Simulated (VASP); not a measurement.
Level of theory: PW91 GGA, VASP's PBE PAW potentials (set 64) (plane waves; VASP).

Input for VASP

### KPOINTS
```
k-points along high-symmetry lines
10
Line-mode
Reciprocal
  0.000000   0.000000   0.000000 ! GAMMA
 -0.000000   0.500000   0.000000 ! M

 -0.000000   0.500000   0.000000 ! M
 -0.333333   0.666667   0.000000 ! K

 -0.333333   0.666667   0.000000 ! K
  0.000000   0.000000   0.000000 ! GAMMA

  0.000000   0.000000   0.000000 ! GAMMA
  0.000000   0.000000   0.500000 ! A

  0.000000   0.000000   0.500000 ! A
 -0.000000   0.500000   0.500000 ! L

 -0.000000   0.500000   0.500000 ! L
 -0.333333   0.666667   0.500000 ! H

 -0.333333   0.666667   0.500000 ! H
  0.000000   0.000000   0.500000 ! A

 -0.000000   0.500000   0.500000 ! L
 -0.000000   0.500000   0.000000 ! M

 -0.333333   0.666667   0.500000 ! H
 -0.333333   0.666667   0.000000 ! K
```

### POSCAR
```
Lu
1.0
  1.7547738504  -3.0393575522   0.0000000000
  1.7547738504   3.0393575522   0.0000000000
  0.0000000000   0.0000000000   5.4713529743
Lu
2
Cart
  1.7547738504   1.0131212103   1.3678382436
  1.7547738504  -1.0131212103   4.1035147307
```

**INCAR**
```
EDIFF  =  1E-7
SYSTEM  =  Lu
ISMEAR  =  0   # Gaussian
GGA  =  91
LCHARG  =  .FALSE.
ALGO  =  Normal   # blocked Davidson
NELM  =  100   # most electronic steps
LORBIT  =  11
LASPH  =  .TRUE.   # aspherical one-centre terms
LWAVE  =  .FALSE.
ENCUT  =  520   # plane-wave cut-off (eV)
PREC  =  Accurate
LREAL  =  .FALSE.   # projection in real space or not
LMAXMIX  =  6   # l cut-off of mixed one-centre charges
ICHARG  =  11
SIGMA  =  0.05
```

POTCAR, in this order: Lu_3 (PBE.64 set). Program: vasp_std. Read from the step before: CHGCAR.

Output of the run:

File OUTCAR:
```
 ion  position               nearest neighbor table
   1  0.333  0.667  0.250-   2 3.40   2 3.40   2 3.40   2 3.40   2 3.40   2 3.40
   2  0.667  0.333  0.750-   1 3.40   1 3.40   1 3.40   1 3.40   1 3.40   1 3.40
  LATTYP: Found a hexagonal cell.
 ALAT       =     3.5095477766
 C/A-ratio  =     1.5589908793
 Subroutine PRICEL returns:
 Original cell was already a primitive cell.
 Subroutine GETGRP returns: Found 24 space group operations
The static configuration has the point symmetry D_3d.
 The point group associated with its full space group is D_6h.
The dynamic configuration has the point symmetry D_3d.
 Subroutine INISYM returns: Found 24 space group operations
   k-points           NKPTS =     90   k-points in BZ     NKDIM =     90   number of bands    NBANDS=     13
   number of dos      NEDOS =    301   number of ions     NIONS =      2
   total plane-waves  NPLWV =  32928
   dimension x,y,z NGX =    28 NGY =   28 NGZ =   42
   dimension x,y,z NGXF=    56 NGYF=   56 NGZF=   84
   ions per type =               2
   PREC   = accura    normal or accurate (medium, high low for compatibility)
   ISTART =      0    job   : 0-new  1-cont  2-samecut
   ICHARG =     11    charge: 1-file 2-atom 10-const
   ISPIN  =      1    spin polarized calculation?
   LNONCOLLINEAR =      F non collinear calculations
   LSORBIT =      F    spin-orbit coupling
...
```

OSZICAR:
```
       N       E                     dE             d eps       ncg     rms          rms(c)
DAV:   1     0.433011718513E+02    0.43301E+02   -0.87238E+03  4230   0.148E+03
DAV:   2    -0.675335770959E+01   -0.50055E+02   -0.48558E+02  3999   0.715E+02
DAV:   3    -0.905612695055E+01   -0.23028E+01   -0.21383E+01  4168   0.608E+01
DAV:   4    -0.916404763148E+01   -0.10792E+00   -0.10498E+00  4301   0.104E+01
DAV:   5    -0.916741605090E+01   -0.33684E-02   -0.32914E-02  4030   0.174E+00
DAV:   6    -0.916758102396E+01   -0.16497E-03   -0.16453E-03  3958   0.346E-01
DAV:   7    -0.916758829116E+01   -0.72672E-05   -0.72649E-05  3910   0.586E-02
DAV:   8    -0.916758879525E+01   -0.50408E-06   -0.50381E-06  3053   0.146E-02
DAV:   9    -0.916758883562E+01   -0.40376E-07   -0.40700E-07  2568   0.519E-03
   1 F= -.91675888E+01 E0= -.91657174E+01  d E =-.374278E-02
```

File OUTCAR:
```
 val. band max:        2.8732398949   @ k =   0.0000   0.3333   0.0000

 cond. band min:       2.8851189476   @ k =  -0.2593   0.5185   0.5000



 k-point     1 :       0.0000    0.0000    0.0000
  band No.  band energies     occupation
      1     -24.1270      2.00000
      2     -23.6934      2.00000
      3     -23.6934      2.00000
      4     -23.6060      2.00000
      5     -23.6060      2.00000
      6     -23.5672      2.00000
      7      -3.2177      2.00000
      8       0.4019      2.00000
      9       3.5476      0.00000
     10       4.9587      0.00000
     11       4.9604      0.00000
     12       5.4240      0.00000
     13       5.7002      0.00000

 k-point     2 :       0.0000    0.0556    0.0000
  band No.  band energies     occupation
      1     -24.1219      2.00000
      2     -23.7033      2.00000
      3     -23.6969      2.00000
      4     -23.6167      2.00000
      5     -23.6073      2.00000
      6     -23.5697      2.00000
      7      -3.1436      2.00000
      8       0.4771      2.00000
      9       3.4883      0.00000
     10       4.7334      0.00000
     11       5.0292      0.00000
     12       5.5741      0.00000
     13       5.6272      0.00000

 k-point     3 :       0.0000    0.1111    0.0000
  band No.  band energies     occupation
      1     -24.1069      2.00000
      2     -23.7321      2.00000
      3     -23.7068      2.00000
      4     -23.6472      2.00000
      5     -23.6112      2.00000
      6     -23.5773      2.00000
      7      -2.9247      2.00000
      8       0.6950      2.00000
      9       3.3233      0.00000
     10       4.3256      0.00000
     11       5.2459      0.00000
     12       5.3238      0.00000
     13       5.8753      0.00000

 k-point     4 :       0.0000    0.1667    0.0000
  band No.  band energies     occupation
      1     -24.0830      2.00000
      2     -23.7764      2.00000
      3     -23.7217      2.00000
      4     -23.6929      2.00000
...
```

The density is held fixed in this step, so its total energy and stress have no physical meaning. The Lu_3 potential keeps the 4f shell in the core, so the 4f bands are missing; the levels near -24 eV are 5p. Lu is a metal: the printed valence and conduction band edges only bracket the Fermi level on this path's k-points and are no gap.

The compound is Lu in the hcp structure. It was relaxed first.
